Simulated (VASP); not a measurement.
These are r2SCAN meta-GGA, VASP's PBE PAW potentials (set 64) (plane waves; VASP 6.6.1) values and carry that method's errors.

VASP input:

**INCAR**
```
SYSTEM = InP
PREC = Accurate
ENCUT = 520
EDIFF = 1E-7
NELM = 100
ALGO = Normal
LREAL = .FALSE.
LASPH = .TRUE.
ISMEAR = 0
SIGMA = 0.05
METAGGA = R2SCAN
LMIXTAU = .TRUE.
LMAXMIX = 4
LWAVE = .FALSE.
LCHARG = .FALSE.
ISIF = 2
```

POSCAR:
```
InP
4.132050
  0.0000000000   0.7071067008   0.7071067008
  0.7071067008   0.0000000000   0.7071067008
  0.7071067008   0.7071067008   0.0000000000
In P
1 1
Cartesian
  0.0000000000   0.0000000000   0.0000000000
  0.3535533504   0.3535533504   0.3535533504
```

**KPOINTS**
```
Automatic mesh
0
Gamma
8 8 8
0 0 0
```

POTCAR, in this order: In_d P (PBE.64 set). Program: vasp_std.

### Question
What will the output report for the number of irreducible k-points (NKPTS), largest plane-wave count, number of space-group operations, FFT grid (NGX, NGY, NGZ)?

### Answer

number of irreducible k-points (NKPTS): 29
largest plane-wave count: 1363
number of space-group operations: 24
FFT grid (NGX, NGY, NGZ): 32 × 32 × 32

The compound is InP in the zinc blende structure. This cell is one point of a volume scan, at 0.97 of the reference volume.
